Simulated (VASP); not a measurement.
# MnSi (Brownleeite) with PBEsol + U: from relaxation to properties, part 4 of 11

Aim: relax MnSi (Brownleeite) with PBEsol + U, compute its properties on that cell and hold them against experiment. The start is a cell from a database of measured crystal structures.

VASP 6.6.1; PBEsol, DFT+U (Mn d 4 eV), spin-polarised from a ferromagnetic start; plane waves and PAW (Mn_pv, Si).

Still holding for the runs below: The magnetic state follows from one typed start and may not be the lowest. A U on the itinerant d states of such a compound is hard to justify; it moves the bands at the Fermi level and favours large moments.

So far, moment of the cell, from the last line of the log (μB): step 2 (full relaxation (PBEsol + U)) 13.7; step 3 (second relaxation) 13.7.

### 4. Density, ELF and potential (PBEsol + U)

A single point on the relaxed cell gives a clean self-consistent state, with density, ELF and potential written out.

INCAR reads:

```
SYSTEM = MnSi
PREC = Accurate
ENCUT = 400
EDIFF = 1E-06
NELM = 100
ISMEAR = 0
SIGMA = 0.05
LREAL = .FALSE.
ALGO = Normal
GGA = PS
NBANDS = 56
ISPIN = 2
MAGMOM = 4 4 4 4 0 0 0 0
LDAU = .TRUE.
LDAUTYPE = 2
LDAUL = 2 -1
LDAUU = 4 0
LDAUJ = 0 0
LDAUPRINT = 1
LASPH = .TRUE.
LMAXMIX = 4
LORBIT = 11
LWAVE = .FALSE.
LCHARG = .TRUE.
ISIF = 2
LELF = .TRUE.
LVHAR = .TRUE.
```

POSCAR reads:

```
MnSi
1.0
    4.8489903737      0.0000000000      0.0000000000
    0.0000000000      4.8489903737      0.0000000000
    0.0000000000      0.0000000000      4.8489903737
Mn Si
4 4
Direct
    0.1448307266      0.1448307266      0.1448307266
    0.3551692734      0.8551692734      0.6448307266
    0.6448307266      0.3551692734      0.8551692734
    0.8551692734      0.6448307266      0.3551692734
    0.8450871908      0.8450871908      0.8450871908
    0.6549128092      0.1549128092      0.3450871908
    0.3450871908      0.6549128092      0.1549128092
    0.1549128092      0.3450871908      0.6549128092
```

KPOINTS reads:

```
Automatic mesh
0
Gamma
6 6 6
0 0 0
```

The projector-augmented-wave data sets are Mn_pv and Si (PBE family, release 64).

Command:

```bash
> mpirun -np 4 vasp_std
```

Log:

```text
[banner, memory and clock lines left out]
running    4 mpi-ranks, on    1 nodes
 distrk:  each k-point on    4 cores,    1 groups
 distr:  one band on    1 cores,    4 groups

 POSCAR found type information on POSCAR MnSi
 POSCAR found :  2 types and       8 ions
 [... a notice as in an earlier step ...]

 LDA part: xc-table for (Slater+PW92), standard interpolation
 POSCAR, INCAR and KPOINTS ok, starting setup
 FFT: planning ... GRIDC
 FFT: planning ... GRID_SOFT
 FFT: planning ... GRID
 WAVECAR not read
 entering main loop
       N       E                     dE             d eps       ncg     rms          rms(c)
DAV:   1     0.687658167096E+03    0.68766E+03   -0.30360E+04  5624   0.115E+03
DAV:   2    -0.596194223615E+01   -0.69362E+03   -0.65160E+03  5376   0.374E+02
DAV:   3    -0.531417105928E+02   -0.47180E+02   -0.45359E+02  5968   0.110E+02
DAV:   4    -0.542268996282E+02   -0.10852E+01   -0.10793E+01  6224   0.159E+01
DAV:   5    -0.542434381304E+02   -0.16539E-01   -0.16536E-01  5864   0.221E+00    0.291E+01
DAV:   6    -0.552986535687E+02   -0.10552E+01   -0.52212E+01  5816   0.604E+01    0.326E+01
DAV:   7    -0.507301000033E+02    0.45686E+01   -0.15503E+01  5784   0.343E+01    0.109E+01
DAV:   8    -0.510968234723E+02   -0.36672E+00   -0.10158E+00  6496   0.422E+00    0.673E+00
DAV:   9    -0.510598029726E+02    0.37020E-01   -0.32188E-01  6656   0.391E+00    0.473E+00
DAV:  10    -0.511484125577E+02   -0.88610E-01   -0.10656E-01  5872   0.221E+00    0.260E+00
DAV:  11    -0.511800034658E+02   -0.31591E-01   -0.34716E-02  6664   0.121E+00    0.642E-01
DAV:  12    -0.511804514434E+02   -0.44798E-03   -0.67814E-03  5928   0.351E-01    0.352E-01
DAV:  13    -0.511809128392E+02   -0.46140E-03   -0.64822E-04  6536   0.131E-01    0.128E-01
DAV:  14    -0.511809388820E+02   -0.26043E-04   -0.16126E-04  6104   0.661E-02    0.481E-02
DAV:  15    -0.511809403704E+02   -0.14884E-05   -0.67084E-05  6080   0.251E-02    0.319E-02
DAV:  16    -0.511809457320E+02   -0.53616E-05   -0.12219E-05  5688   0.225E-02    0.106E-02
DAV:  17    -0.511809463667E+02   -0.63467E-06   -0.13351E-06  4104   0.551E-03
   1 F= -.51180946E+02 E0= -.51178394E+02  d E =-.510467E-02  mag=    13.6749
```

Wall time 1.7 min (4 MPI ranks of AMD EPYC 7R13 (Zen 3), shared host); peak memory 0.56 GiB.

OUTCAR, selected parts (step 4):

```text
  LATTYP: Found a simple cubic cell.
 ALAT       =     4.8489903737

 Found     24 irreducible k-points:

   ENCUT  =  400.0 eV  29.40 Ry    5.42 a.u.   7.91  7.91  7.91*2*pi/ulx,y,z

   NELECT =      68.0000    total number of electrons

atom =   1  type =  1  l = 2

 onsite density matrix

spin component  1

  0.8832 -0.0104 -0.0028 -0.0104 -0.0001
 -0.0104  0.8832  0.0015 -0.0104 -0.0024
 -0.0028  0.0015  0.8748  0.0013  0.0000
 -0.0104 -0.0104  0.0013  0.8832  0.0025
 -0.0001 -0.0024  0.0000  0.0025  0.8748

spin component  2

  0.1237  0.0063 -0.0054  0.0063  0.0109
  0.0063  0.1237 -0.0068  0.0063 -0.0101
 -0.0054 -0.0068  0.1431  0.0122 -0.0000
  0.0063  0.0063  0.0122  0.1237 -0.0008
  0.0109 -0.0101 -0.0000 -0.0008  0.1431

 occupancies and eigenvectors

  o =  0.1105  v =  0.0000  0.0000  0.0000  0.0000  0.0000  0.1481 -0.7040 -0.3292  0.5559 -0.2551      0.0000  0.0000  0.0000  0.0000  0.0000  0.0000  0.0000  0.0000  0.0000  0.0000
  o =  0.1105  v =  0.0000  0.0000  0.0000  0.0000  0.0000  0.7274 -0.2354  0.2551 -0.4920 -0.3292      0.0000  0.0000  0.0000  0.0000  0.0000  0.0000  0.0000  0.0000  0.0000  0.0000
  o =  0.1362  v =  0.0000  0.0000  0.0000  0.0000  0.0000 -0.5774 -0.5774  0.0000 -0.5774  0.0000      0.0000  0.0000  0.0000  0.0000  0.0000  0.0000  0.0000  0.0000  0.0000  0.0000
  o =  0.1500  v =  0.0000  0.0000  0.0000  0.0000  0.0000 -0.1396  0.3384 -0.5783 -0.1987 -0.7015      0.0000  0.0000  0.0000  0.0000  0.0000  0.0000  0.0000  0.0000  0.0000  0.0000
  o =  0.1500  v =  0.0000  0.0000  0.0000  0.0000  0.0000  0.3101 -0.0341 -0.7015 -0.2760  0.5783      0.0000  0.0000  0.0000  0.0000  0.0000  0.0000  0.0000  0.0000  0.0000  0.0000
  o =  0.8625  v = -0.5774 -0.5774  0.0000 -0.5774 -0.0000  0.0000  0.0000  0.0000  0.0000  0.0000      0.0000  0.0000  0.0000  0.0000  0.0000  0.0000  0.0000  0.0000  0.0000  0.0000
  o =  0.8742  v =  0.1419 -0.0751  0.9847 -0.0668 -0.0083  0.0000  0.0000  0.0000  0.0000  0.0000      0.0000  0.0000  0.0000  0.0000  0.0000  0.0000  0.0000  0.0000  0.0000  0.0000
  o =  0.8742  v =  0.0048  0.1205  0.0083 -0.1253  0.9847  0.0000  0.0000  0.0000  0.0000  0.0000      0.0000  0.0000  0.0000  0.0000  0.0000  0.0000  0.0000  0.0000  0.0000  0.0000
  o =  0.8942  v = -0.5415 -0.2440  0.1138  0.7855  0.1315  0.0000  0.0000  0.0000  0.0000  0.0000      0.0000  0.0000  0.0000  0.0000  0.0000  0.0000  0.0000  0.0000  0.0000  0.0000
  o =  0.8942  v = -0.5944  0.7661  0.1315 -0.1718 -0.1138  0.0000  0.0000  0.0000  0.0000  0.0000      0.0000  0.0000  0.0000  0.0000  0.0000  0.0000  0.0000  0.0000  0.0000  0.0000

atom =   2  type =  1  l = 2

 onsite density matrix

spin component  1

  0.8832  0.0104 -0.0028  0.0104 -0.0001
  0.0104  0.8832 -0.0015 -0.0104  0.0024
 -0.0028 -0.0015  0.8748 -0.0013  0.0000
  0.0104 -0.0104 -0.0013  0.8832 -0.0025
 -0.0001  0.0024  0.0000 -0.0025  0.8748

spin component  2

  0.1237 -0.0063 -0.0054 -0.0063  0.0109
 -0.0063  0.1237  0.0068  0.0063  0.0101
 -0.0054  0.0068  0.1431 -0.0122 -0.0000
 -0.0063  0.0063 -0.0122  0.1237  0.0008
  0.0109  0.0101 -0.0000  0.0008  0.1431

 occupancies and eigenvectors

  o =  0.1105  v =  0.0000  0.0000  0.0000  0.0000  0.0000  0.7357  0.2825  0.2322  0.4532 -0.3457      0.0000  0.0000  0.0000  0.0000  0.0000  0.0000  0.0000  0.0000  0.0000  0.0000
  o =  0.1105  v =  0.0000  0.0000  0.0000  0.0000  0.0000  0.0985  0.6864 -0.3457 -0.5879 -0.2322      0.0000  0.0000  0.0000  0.0000  0.0000  0.0000  0.0000  0.0000  0.0000  0.0000
  o =  0.1362  v =  0.0000  0.0000  0.0000  0.0000  0.0000 -0.5774  0.5774  0.0000  0.5774 -0.0000      0.0000  0.0000  0.0000  0.0000  0.0000  0.0000  0.0000  0.0000  0.0000  0.0000
  o =  0.1500  v =  0.0000  0.0000  0.0000  0.0000  0.0000  0.3053  0.2823 -0.0023  0.0230  0.9091      0.0000  0.0000  0.0000  0.0000  0.0000  0.0000  0.0000  0.0000  0.0000  0.0000
  o =  0.1500  v =  0.0000  0.0000  0.0000  0.0000  0.0000 -0.1497  0.1896  0.9091 -0.3393  0.0023      0.0000  0.0000  0.0000  0.0000  0.0000  0.0000  0.0000  0.0000  0.0000  0.0000
  o =  0.8625  v =  0.5774 -0.5774 -0.0000 -0.5774  0.0000  0.0000  0.0000  0.0000  0.0000  0.0000      0.0000  0.0000  0.0000  0.0000  0.0000  0.0000  0.0000  0.0000  0.0000  0.0000
  o =  0.8742  v = -0.1349 -0.1057 -0.9434 -0.0292  0.2823  0.0000  0.0000  0.0000  0.0000  0.0000      0.0000  0.0000  0.0000  0.0000  0.0000  0.0000  0.0000  0.0000  0.0000  0.0000
  o =  0.8742  v =  0.0441 -0.0948  0.2823  0.1389  0.9434  0.0000  0.0000  0.0000  0.0000  0.0000      0.0000  0.0000  0.0000  0.0000  0.0000  0.0000  0.0000  0.0000  0.0000  0.0000
  o =  0.8942  v = -0.4435 -0.8026  0.0996  0.3591 -0.1426  0.0000  0.0000  0.0000  0.0000  0.0000      0.0000  0.0000  0.0000  0.0000  0.0000  0.0000  0.0000  0.0000  0.0000  0.0000
  o =  0.8942  v =  0.6707 -0.0487 -0.1426  0.7194 -0.0996  0.0000  0.0000  0.0000  0.0000  0.0000      0.0000  0.0000  0.0000  0.0000  0.0000  0.0000  0.0000  0.0000  0.0000  0.0000

atom =   3  type =  1  l = 2

 onsite density matrix

spin component  1

  0.8832  0.0104  0.0028 -0.0104  0.0001
  0.0104  0.8832  0.0015  0.0104 -0.0024
  0.0028  0.0015  0.8748 -0.0013  0.0000
 -0.0104  0.0104 -0.0013  0.8832 -0.0025
  0.0001 -0.0024  0.0000 -0.0025  0.8748

spin component  2

  0.1237 -0.0063  0.0054  0.0063 -0.0109
 -0.0063  0.1237 -0.0068 -0.0063 -0.0101
[...]
o =  0.1362  v =  0.0000  0.0000  0.0000  0.0000  0.0000 -0.5774 -0.5774 -0.0000  0.5774  0.0000      0.0000  0.0000  0.0000  0.0000  0.0000  0.0000  0.0000  0.0000  0.0000  0.0000
  o =  0.1500  v =  0.0000  0.0000  0.0000  0.0000  0.0000 -0.1730 -0.1671 -0.9066 -0.3401  0.0683      0.0000  0.0000  0.0000  0.0000  0.0000  0.0000  0.0000  0.0000  0.0000  0.0000
  o =  0.1500  v =  0.0000  0.0000  0.0000  0.0000  0.0000  0.2928 -0.2962 -0.0683 -0.0034 -0.9066      0.0000  0.0000  0.0000  0.0000  0.0000  0.0000  0.0000  0.0000  0.0000  0.0000
  o =  0.8625  v =  0.5774  0.5774  0.0000 -0.5774 -0.0000  0.0000  0.0000  0.0000  0.0000  0.0000      0.0000  0.0000  0.0000  0.0000  0.0000  0.0000  0.0000  0.0000  0.0000  0.0000
  o =  0.8742  v = -0.1312  0.1127  0.9190 -0.0185 -0.3539  0.0000  0.0000  0.0000  0.0000  0.0000      0.0000  0.0000  0.0000  0.0000  0.0000  0.0000  0.0000  0.0000  0.0000  0.0000
  o =  0.8742  v = -0.0544 -0.0864  0.3539 -0.1408  0.9190  0.0000  0.0000  0.0000  0.0000  0.0000      0.0000  0.0000  0.0000  0.0000  0.0000  0.0000  0.0000  0.0000  0.0000  0.0000
  o =  0.8942  v =  0.2421 -0.7851  0.0565 -0.5430 -0.1644  0.0000  0.0000  0.0000  0.0000  0.0000      0.0000  0.0000  0.0000  0.0000  0.0000  0.0000  0.0000  0.0000  0.0000  0.0000
  o =  0.8942  v = -0.7667  0.1737 -0.1644 -0.5930 -0.0565  0.0000  0.0000  0.0000  0.0000  0.0000      0.0000  0.0000  0.0000  0.0000  0.0000  0.0000  0.0000  0.0000  0.0000  0.0000

 E-fermi :   9.1717

 spin component 1
 k-point     1 :       0.0000    0.0000    0.0000
  band No.  band energies     occupation
    ...
     35       6.0925      1.00000
     36       6.0925      1.00000
     37       6.6971      1.00000
     38       6.6971      1.00000
     39       6.6971      1.00000
     40       9.5780      0.00000
     41       9.5780      0.00000
     42       9.5780      0.00000
     43      10.3828      0.00000
     44      10.3828      0.00000
    ...

 k-point     2 :       0.1667    0.0000    0.0000
  band No.  band energies     occupation
    ...
     37       6.6452      1.00000
     38       6.6809      1.00000
     39       7.7054      1.00000
     40       8.7101      1.00000
     41       9.0357      0.99994
     42       9.5315      0.00000
     43       9.6529      0.00000
     44      10.7451      0.00000
     45      11.2274      0.00000
     46      11.3178      0.00000
    ...

 k-point     3 :       0.3333    0.0000    0.0000
  band No.  band energies     occupation
    ...
     38       6.6659      1.00000
     39       8.1118      1.00000
     40       8.4574      1.00000
     41       8.5353      1.00000
     42       8.5877      1.00000
     43       9.9490      0.00000
     44      11.2134      0.00000
     45      11.6764      0.00000
     46      11.6790      0.00000
     47      12.4093      0.00000
    ...

 k-point     4 :       0.5000    0.0000    0.0000
  band No.  band energies     occupation
    ...
     38       6.5456      1.00000
     39       8.0741      1.00000
     40       8.0741      1.00000
     41       8.2886      1.00000
     42       8.2886      1.00000
     43      11.3631      0.00000
     44      11.3631      0.00000
     45      11.8191      0.00000
     46      11.8191      0.00000
     47      12.3094      0.00000
    ...

  Total        0.0806309      0.0806309      0.0806309      0.0000000     -0.0000000     -0.0000000
  in kB        1.1330740      1.1330740      1.1330740      0.0000000     -0.0000000     -0.0000000
  external PRESSURE =       1.1330740 kB  Pullay stress =       0.0000000 kB

  energy-cutoff  :      400.00
  volume of cell :      114.01
      direct lattice vectors                 reciprocal lattice vectors
     4.848990374  0.000000000  0.000000000     0.206228498  0.000000000  0.000000000
     0.000000000  4.848990374  0.000000000     0.000000000  0.206228498  0.000000000
     0.000000000  0.000000000  4.848990374     0.000000000  0.000000000  0.206228498

 POSITION                                       TOTAL-FORCE (eV/Angst)
 -----------------------------------------------------------------------------------
      0.70228      0.70228      0.70228         0.001744      0.001744      0.001744
      1.72221      4.14671      3.12678        -0.001744     -0.001744      0.001744
      3.12678      1.72221      4.14671         0.001744     -0.001744     -0.001744
      4.14671      3.12678      1.72221        -0.001744      0.001744     -0.001744
      4.09782      4.09782      4.09782        -0.000050     -0.000050     -0.000050
      3.17567      0.75117      1.67332         0.000050      0.000050     -0.000050
      1.67332      3.17567      0.75117        -0.000050      0.000050      0.000050
      0.75117      1.67332      3.17567         0.000050     -0.000050      0.000050
 -----------------------------------------------------------------------------------
    total drift:                               -0.000001     -0.000001      0.000000

  FREE ENERGIE OF THE ION-ELECTRON SYSTEM (eV)
  ---------------------------------------------------
  free  energy   TOTEN  =       -51.1809463667 eV

  energy  without entropy=      -51.1758417009  energy(sigma->0) =      -51.17839403

 total charge
# of ion       s       p       d       tot
------------------------------------------
    1        0.298   6.291   5.031  11.621
    2        0.298   6.291   5.031  11.621
    3        0.298   6.291   5.031  11.621
    4        0.298   6.291   5.031  11.621
    5        0.792   0.820   0.000   1.612
    6        0.792   0.820   0.000   1.612
    7        0.792   0.820   0.000   1.612
    8        0.792   0.820   0.000   1.612
--------------------------------------------------
tot          4.362  28.443  20.125  52.930

 magnetization (x)
# of ion       s       p       d       tot
------------------------------------------
    1        0.007   0.003   3.735   3.744
    2        0.007   0.003   3.735   3.744
    3        0.007   0.003   3.735   3.744
    4        0.007   0.003   3.735   3.744
    5       -0.021  -0.147   0.000  -0.168
    6       -0.021  -0.147   0.000  -0.168
    7       -0.021  -0.147   0.000  -0.168
    8       -0.021  -0.147   0.000  -0.168
--------------------------------------------------
tot         -0.055  -0.578  14.939  14.306

[... 5 parts as in an earlier step ...]

[... 10 further parts left out ...]
```

With spin, VASP writes an ELF for each channel.

Numbers from this step:

```
SCF cycles              : 17
free energy (TOTEN)     : -51.1809 eV
energy at zero smearing : -51.1784 eV
pressure                : 0.1133 GPa
```

Valence electrons inside each PAW sphere by angular momentum. Sphere charges, by row:

| atom | s (e) | p (e) | d (e) | tot (e) |
| --- | --- | --- | --- | --- |
| Mn1 | 0.298 | 6.291 | 5.031 | 11.62 |
| Mn2 | 0.298 | 6.291 | 5.031 | 11.62 |
| Mn3 | 0.298 | 6.291 | 5.031 | 11.62 |
| Mn4 | 0.298 | 6.291 | 5.031 | 11.62 |
| Si5 | 0.792 | 0.82 | 0 | 1.612 |
| Si6 | 0.792 | 0.82 | 0 | 1.612 |
| Si7 | 0.792 | 0.82 | 0 | 1.612 |
| Si8 | 0.792 | 0.82 | 0 | 1.612 |

Spin density in the ac plane at fractional y = 0.145, with atoms of Mn and Si within 0.2 Å of it.

Ten even steps from '_' (0.0 e/Å³) to '@' (5.1 e/Å³), each cell a mean:
```
____________________________
____________________________
____________________________
____________________________
____________________________
____________________________
____________________________
____________________________
____________________________
____________________________
..==++::____________________
::##@@++____________________
..++##==____________________
__..::..____________________
```
Columns run along a (4.8 Å), rows up along c (4.8 Å). Atoms in or near the plane, at fractional coordinates: Mn at (0.14, 0.14), Si at (0.65, 0.35).

Electrostatic potential energy in the ac plane at fractional y = 0.145, with atoms of Mn and Si within 0.2 Å of it. With pseudopotentials it is smooth inside the atoms' cores, unlike the true potential.

Values in eV, 14 rows by 14 columns, each cell a mean:
```
 -2  -7  -9  -5  -1   1   1   0  -2  -4  -2  -1   0   0
  0  -1  -2  -1   1   1   1  -1  -5  -7  -4  -2   0   1
  0  -2  -2  -2   0   1   0  -1  -4  -5  -3  -1   0   1
 -2  -4  -6  -5  -2   0   0   0  -1  -2  -1   0   1   0
 -3  -6  -8  -6  -3  -1   0   0   0   0   0   1   1   0
 -2  -5  -6  -5  -2   0   0  -1  -2  -3  -2   0   1   1
  0  -2  -3  -2   0   0  -1  -5 -13 -19 -12  -5   0   1
  1   0  -1   0   1   0  -4 -18 -47 -60 -44 -16  -3   1
 -1  -3  -4  -2   0  -1  -6 -34 -67 -69 -65 -30  -6  -1
-10 -22 -25 -18  -5  -2  -6 -32 -66 -69 -64 -28  -6  -3
-27 -42 -45 -37 -18  -3  -4 -14 -38 -51 -35 -12  -4  -6
-34 -50 -54 -45 -25  -4  -1  -4  -9 -13  -8  -4  -2  -9
-31 -46 -50 -42 -21  -2   1   0  -1  -2  -1   0  -1  -7
-17 -31 -34 -27  -9   0   1   1   0  -1  -1   0   0  -2
```
Columns run along a (4.8 Å; values clipped at the 3rd and 97th percentile), rows up along c (4.8 Å). Atoms in or near the plane, at fractional coordinates: Mn at (0.14, 0.14), Si at (0.65, 0.35).

Valence density in the ac plane at fractional y = 0.145, with atoms of Mn and Si within 0.2 Å of it. It is the smooth field of the valence electrons, not physical close to the nuclei.

Values in e/Å³, 14 rows by 14 columns, each cell a mean:
```
 0  0  0  0  0  0  0  0  0  0  0  0  0  0
 0  0  0  0  0  0  0  0  0  0  0  0  0  0
 0  0  0  0  0  0  0  0  0  0  0  0  0  0
 0  0  0  0  0  0  0  0  0  0  0  0  0  0
 0  0  0  0  0  0  0  0  0  0  0  0  0  0
 0  0  0  0  0  0  0  0  0  0  0  0  0  0
 0  0  0  0  0  0  0  0  0  0  0  0  0  0
 0  0  0  0  0  0  0  0  0  0  0  0  0  0
 0  0  0  0  0  0  0  0  0  0  0  0  0  0
 0  1  1  1  0  0  0  0  0  0  0  0  0  0
 2  6  8  4  1  0  0  0  0  0  0  0  0  0
 3 11 15  8  1  0  0  0  0  0  0  0  0  0
 2  9 11  6  1  0  0  0  0  0  0  0  0  0
 1  2  3  2  0  0  0  0  0  0  0  0  0  0
```
Columns run along a (4.8 Å), rows up along c (4.8 Å). Atoms in or near the plane, at fractional coordinates: Mn at (0.14, 0.14), Si at (0.65, 0.35).

In this run the pressure is 0.11 GPa, small enough to go on.

[end of part 4 of 11]

[Lines on the potential files, build, host, timing and source positions are cut from VASP's logs without a mark.]

[Logs are printed without paths, hosts, clocks, repeated set-up lines and the standing remarks that a program may print on its own settings, such as how far it seeks lower states.]

[Hosts, paths, dates, database ids (printed as entryN), source tags and the programs' standing remarks are cut or masked in the printed files.]

[A measured line is paired with the nearest computed mode of its activity, which favours agreement.]

[In band tables of VASP the shares of atoms and orbitals are scaled to a sum of 1 inside the atoms' spheres.]
